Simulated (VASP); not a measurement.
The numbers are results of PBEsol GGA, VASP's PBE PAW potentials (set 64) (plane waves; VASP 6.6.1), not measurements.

VASP ran on this input.

KPOINTS:
```
Regular mesh
0
G
 9 9 9
```

### POSCAR
```
Be2C
1
   -0.0000000000     2.0734491979     2.0734491979
    2.0734491979    -0.0000000000     2.0734491979
    2.0734491979     2.0734491979     0.0000000000
Be C
2 1
Direct
  0.2500000000   0.2500000000   0.2500000000
  0.7500000000   0.7500000000   0.7500000000
  0.0000000000   0.0000000000   0.0000000000
```

### INCAR
```
NSW=40   ! most ionic steps
IBRION=2
EDIFFG=-0.02
LCHARG=.FALSE.
EDIFF=1E-6   ! SCF stop (eV)
SIGMA=0.05   ! width (eV)
ISMEAR=0   ! Gaussian
ENCUT=620   ! plane-wave cut-off (eV)
LREAL=.FALSE.   ! projection in real space or not
LWAVE=.FALSE.
LASPH=.TRUE.   ! aspherical one-centre terms
ISIF=3   ! ions, shape and volume
ALGO=Normal   ! blocked Davidson
PREC=Accurate
SYSTEM=Be2C
NELM=100
PSTRESS=300   ! kbar
GGA=PS   ! PBEsol
```

POTCAR, in this order: Be C (PBE.64 set). Program: vasp_std.

Output of the run:

File OUTCAR:
```
 ion  position               nearest neighbor table
   1  0.250  0.250  0.250-   3 1.80   3 1.80   3 1.80   3 1.80   2 2.07   2 2.07   2 2.07   2 2.07
                             2 2.07   2 2.07
   2  0.750  0.750  0.750-   3 1.80   3 1.80   3 1.80   3 1.80   1 2.07   1 2.07   1 2.07   1 2.07
                             1 2.07   1 2.07
   3  0.000  0.000  0.000-   2 1.80   2 1.80   2 1.80   1 1.80   1 1.80   1 1.80   2 1.80   1 1.80
  LATTYP: Found a face centered cubic cell.
 ALAT       =     4.1468983958
 Subroutine PRICEL returns:
 Original cell was already a primitive cell.
 Subroutine GETGRP returns: Found 48 space group operations
The static configuration has the point symmetry O_h .
The dynamic configuration has the point symmetry O_h .
 Subroutine INISYM returns: Found 48 space group operations
 Subroutine IBZKPT returns following result:
 Found     35 irreducible k-points:

 Following reciprocal coordinates:
            Coordinates               Weight
  0.000000  0.000000  0.000000      1.000000
  0.111111  0.000000  0.000000      8.000000
  0.222222  0.000000  0.000000      8.000000
  0.333333  0.000000  0.000000      8.000000
  0.444444  0.000000  0.000000      8.000000
  0.111111  0.111111  0.000000      6.000000
  0.222222  0.111111  0.000000     24.000000
  0.333333  0.111111  0.000000     24.000000
  0.444444  0.111111  0.000000     24.000000
 -0.444444  0.111111  0.000000     24.000000
 -0.333333  0.111111  0.000000     24.000000
 -0.222222  0.111111  0.000000     24.000000
 -0.111111  0.111111  0.000000     12.000000
  0.222222  0.222222  0.000000      6.000000
  0.333333  0.222222  0.000000     24.000000
  0.444444  0.222222  0.000000     24.000000
 -0.444444  0.222222  0.000000     24.000000
 -0.333333  0.222222  0.000000     24.000000
 -0.222222  0.222222  0.000000     12.000000
  0.333333  0.333333  0.000000      6.000000
  0.444444  0.333333  0.000000     24.000000
...
```

File OSZICAR:
```
       N       E                     dE             d eps       ncg     rms          rms(c)
DAV:   1     0.125069051757E+02    0.12507E+02   -0.47924E+03   560   0.107E+03
DAV:   2    -0.189893644391E+02   -0.31496E+02   -0.30322E+02   904   0.165E+02
DAV:   3    -0.194114844763E+02   -0.42212E+00   -0.42212E+00   624   0.191E+01
DAV:   4    -0.194132329070E+02   -0.17484E-02   -0.17484E-02   936   0.141E+00
DAV:   5    -0.194132343305E+02   -0.14235E-05   -0.14235E-05   632   0.209E-02    0.570E+00
DAV:   6    -0.183108405159E+02    0.11024E+01   -0.38892E+00   568   0.115E+01    0.244E+00
DAV:   7    -0.182316798502E+02    0.79161E-01   -0.23483E-01   808   0.371E+00    0.135E+00
DAV:   8    -0.182179422761E+02    0.13738E-01   -0.11396E-02   568   0.142E+00    0.134E-01
DAV:   9    -0.182179599694E+02   -0.17693E-04   -0.78344E-05   880   0.940E-02    0.100E-01
DAV:  10    -0.182179760078E+02   -0.16038E-04   -0.57073E-05   632   0.571E-02    0.874E-03
DAV:  11    -0.182179735238E+02    0.24840E-05   -0.12916E-05   696   0.217E-02    0.180E-03
DAV:  12    -0.182179734806E+02    0.43214E-07   -0.32459E-07   312   0.586E-03
   1 F= -.14879708E+02 E0= -.14879708E+02  d E =-.148797E+02
```

### OUTCAR
```
------------------------ aborting loop because EDIFF is reached ----------------------------------------
  FORCE on cell =-STRESS in cart. coord.  units (eV):
  Direction    XX          YY          ZZ          XY          YZ          ZX
  --------------------------------------------------------------------------------------
  Total        3.3403956      3.3403956      3.3403956     -0.0000000      0.0000000     -0.0000000
  in kB      300.1914341    300.1914341    300.1914341     -0.0000000      0.0000000     -0.0000000
  external PRESSURE =       0.1914341 kB  Pullay stress =     300.0000000 kB
  volume of cell :       17.83
      direct lattice vectors                 reciprocal lattice vectors
     0.000000000  2.073449198  2.073449198    -0.241144080  0.241144080  0.241144080
     2.073449198  0.000000000  2.073449198     0.241144080 -0.241144080  0.241144080
     2.073449198  2.073449198  0.000000000     0.241144080  0.241144080 -0.241144080
  FREE ENERGIE OF THE ION-ELECTRON SYSTEM (eV)
  ---------------------------------------------------
  free  energy   TOTEN  =       -18.2179734806 eV

  energy  without entropy=      -18.2179734806  energy(sigma->0) =      -18.21797348
  enthalpy is  TOTEN    =       -14.8797080495 eV   P V=        3.3382654311

 reached required accuracy - stopping structural energy minimisation
```
(Selected blocks of OUTCAR.)

The compound is Be2C in the antifluorite structure. It was relaxed first under an external pressure of 30 GPa.
